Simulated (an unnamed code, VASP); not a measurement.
YMgF3 in VASP and in the unnamed code

The input INCAR:

```
SYSTEM = YMgF3
PREC = Accurate
ENCUT = 520
EDIFF = 1E-6
ISMEAR = 0
SIGMA = 0.1
LREAL = .False.
LASPH = .True.
NELM = 60
ALGO = Normal
ISIF = 2
LWAVE = .False.
LCHARG = .False.
GGA = PE
NBANDS = 25
```

Contents of KPOINTS:

```
Automatic mesh
0
Gamma
  4 4 4
  0 0 0
```

POSCAR

```
YMgF3
1.0
    3.9390087400      0.0000000000      0.0000000000
    0.0000000000      3.9390087400      0.0000000000
    0.0000000000      0.0000000000      3.9390087400
Y Mg F
1 1 3
Direct
    0.5000000000      0.5000000000      0.5000000000
    0.0000000000      0.0000000000      0.0000000000
    0.5000000000      0.5000000000      0.0000000000
    0.5000000000      0.0000000000      0.5000000000
    0.0000000000      0.5000000000      0.5000000000
```

Input for the unnamed code:

```yaml
crystal:
  lattice:
    - [3.93900874, 0.0, 0.0]
    - [0.0, 3.93900874, 0.0]
    - [0.0, 0.0, 3.93900874]
  atoms:
    - { symbol: "Y", position: [0.5, 0.5, 0.5] }
    - { symbol: Mg, position: [0.0, 0.0, 0.0] }
    - { symbol: F, position: [0.5, 0.5, 0.0] }
    - { symbol: F, position: [0.5, 0.0, 0.5] }
    - { symbol: F, position: [0.0, 0.5, 0.5] }
basis:
  ecutwfc: 420
kpoints:
  mp_grid: { grid: [4, 4, 4] }
hamiltonian:
  xc: pbe
scf:
  occupations: { method: gaussian, width: 0.1 }
  lower_state_search: "off"
output:
  forces: true
  stress: true
  eigenvalues: true
```

Change from the starting cell: species swapped into the RbBiO3 type (Pm-3m, No. 221).

Alike in both runs: task single point; functional PBE; k mesh 4 × 4 × 4; occupations gaussian, width 0.1 eV; no spin polarisation.

|  | VASP | unnamed code |
| --- | --- | --- |
| version | VASP 6.6.1 | unnamed code |
| potentials or method | VASP PAW PBE potentials, release 64 (Y_sv, Mg, F) | scalar-relativistic, plane waves, PAW |
| plane-wave cutoff (eV) | 520 | 420 |
| valence electrons in the cell | 34 | 42 |

```csv
,VASP,unnamed code,unnamed code less VASP
gap on the k mesh at the Fermi level (eV),0.31,0.33,+0.020
least direct gap on the mesh (eV),1.31,1.32,+0.015
```

With one functional, cell and mesh, what is left measures potentials, basis and numerics. The two sets of potentials don't hold the same shells in valence.

 A k mesh can miss the band edges.

Run times:

- unnamed code: 1.7 s of wall time on 1 thread of an Arm Neoverse V1, started by `dft run input.yaml --threads 1 --pin off --max-ram 2048MiB --backend cpu --events-out ev --progress --plain --runs-dir out`.

Each time is that of a single run on a host shared with other jobs, which can slow it. A run may also have computed things that aren't shown. The unnamed code was a development build. These times show the scale of the cost.
